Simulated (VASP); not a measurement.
OSZICAR of a VASP run on Cu₃N (relaxed from the ReO3 structure, space group Pm-3m):

### OSZICAR
```
       N       E                     dE             d eps       ncg     rms          rms(c)
DAV:   1     0.271027600888E+03    0.27103E+03   -0.18473E+04   460   0.269E+03
DAV:   2    -0.168251465168E+02   -0.28785E+03   -0.28056E+03   460   0.418E+02
DAV:   3    -0.509686237757E+02   -0.34143E+02   -0.33435E+02   662   0.180E+02
DAV:   4    -0.523393001539E+02   -0.13707E+01   -0.13652E+01   667   0.399E+01
DAV:   5    -0.523521503972E+02   -0.12850E-01   -0.12849E-01   677   0.399E+00    0.157E+01
DAV:   6    -0.435070630945E+02    0.88451E+01   -0.64351E+01   517   0.189E+02    0.114E+01
DAV:   7    -0.406407392180E+02    0.28663E+01   -0.15504E+01   551   0.943E+01    0.267E+00
DAV:   8    -0.407238365846E+02   -0.83097E-01   -0.82203E-01   707   0.119E+01    0.149E+00
DAV:   9    -0.406948618775E+02    0.28975E-01   -0.76853E-02   570   0.349E+00    0.400E-01
DAV:  10    -0.406962325111E+02   -0.13706E-02   -0.11991E-01   496   0.494E+00    0.173E-01
DAV:  11    -0.407161981871E+02   -0.19966E-01   -0.88515E-03   621   0.957E-01    0.187E-01
DAV:  12    -0.407209812329E+02   -0.47830E-02   -0.95817E-03   572   0.158E+00    0.712E-02
DAV:  13    -0.407208075647E+02    0.17367E-03   -0.14151E-03   655   0.506E-01    0.385E-02
DAV:  14    -0.407210438813E+02   -0.23632E-03   -0.26703E-04   583   0.158E-01    0.133E-02
DAV:  15    -0.407210387097E+02    0.51716E-05   -0.21837E-05   668   0.476E-02    0.495E-03
DAV:  16    -0.407210453716E+02   -0.66618E-05   -0.83116E-06   565   0.423E-02    0.310E-03
DAV:  17    -0.407210455076E+02   -0.13601E-06   -0.55983E-07   321   0.106E-02
   1 F= -.40721046E+02 E0= -.40721046E+02  d E =-.407210E+02
       N       E                     dE             d eps       ncg     rms          rms(c)
DAV:   1    -0.417492611409E+02   -0.10282E+01   -0.17249E+01   474   0.919E+01    0.787E+00
DAV:   2    -0.409954062028E+02    0.75385E+00   -0.95001E+00   502   0.704E+01    0.295E+00
DAV:   3    -0.407601192333E+02    0.23529E+00   -0.16103E+00   496   0.308E+01    0.144E+00
DAV:   4    -0.407317678660E+02    0.28351E-01   -0.53030E-02   652   0.465E+00    0.488E-01
DAV:   5    -0.407247186565E+02    0.70492E-02   -0.10139E-02   697   0.161E+00    0.104E-01
DAV:   6    -0.407269399384E+02   -0.22213E-02   -0.41728E-03   513   0.692E-01    0.612E-02
DAV:   7    -0.407269230625E+02    0.16876E-04   -0.41635E-04   605   0.191E-01    0.331E-02
DAV:   8    -0.407269708611E+02   -0.47799E-04   -0.14286E-04   765   0.185E-01    0.545E-03
DAV:   9    -0.407269749094E+02   -0.40483E-05   -0.13983E-05   495   0.361E-02    0.698E-03
DAV:  10    -0.407269773876E+02   -0.24783E-05   -0.33947E-06   453   0.299E-02    0.431E-03
DAV:  11    -0.407269775624E+02   -0.17478E-06   -0.10265E-06   308   0.166E-02
   2 F= -.40726978E+02 E0= -.40726978E+02  d E =-.593205E-02
       N       E                     dE             d eps       ncg     rms          rms(c)
DAV:   1    -0.409169536595E+02   -0.18998E+00   -0.28835E+00   488   0.359E+01    0.350E+00
DAV:   2    -0.408068732368E+02    0.11008E+00   -0.19495E+00   510   0.320E+01    0.155E+00
DAV:   3    -0.407364617337E+02    0.70412E-01   -0.36820E-01   481   0.151E+01    0.522E-01
DAV:   4    -0.407331039022E+02    0.33578E-02   -0.10933E-02   663   0.107E+00    0.228E-01
DAV:   5    -0.407313043766E+02    0.17995E-02   -0.78429E-03   796   0.139E+00    0.152E-01
DAV:   6    -0.407323207028E+02   -0.10163E-02   -0.36302E-03   575   0.681E-01    0.391E-02
DAV:   7    -0.407324021026E+02   -0.81400E-04   -0.47615E-04   718   0.191E-01    0.103E-02
DAV:   8    -0.407324051664E+02   -0.30638E-05   -0.13684E-05   558   0.436E-02    0.575E-03
DAV:   9    -0.407323999471E+02    0.52193E-05   -0.56265E-06   529   0.342E-02    0.547E-03
DAV:  10    -0.407324014211E+02   -0.14740E-05   -0.35493E-06   441   0.236E-02    0.230E-03
DAV:  11    -0.407324017234E+02   -0.30235E-06   -0.53017E-07   245   0.908E-03
   3 F= -.40732402E+02 E0= -.40732402E+02  d E =-.113562E-01
```

**Question.** Which electronic solver shows in the log?

**Answer.** It is blocked Davidson (ALGO = Normal, or the opening steps of other solvers). The INCAR had ALGO = Normal.

**Question.** Can the final energy be trusted as converged?

**Answer.** The run converged. It stopped with EDIFF = 1E-6, NELM = 100, NSW = 60 and EDIFFG = -0.02 after 3 ionic steps (r2SCAN meta-GGA, plane waves, VASP's PBE PAW potentials (set 64)). Energy and stress use the plane-wave basis of the starting cell.

The structure was generated: Cu3N was put into the ReO3 type (Pm-3m), with N on the Re site and Cu on the O sites. This anti-ReO3 structure is its known phase. This run relaxes it. Symmetry was kept, so distortions that lower it aren't found. The start is the result of an earlier pass.
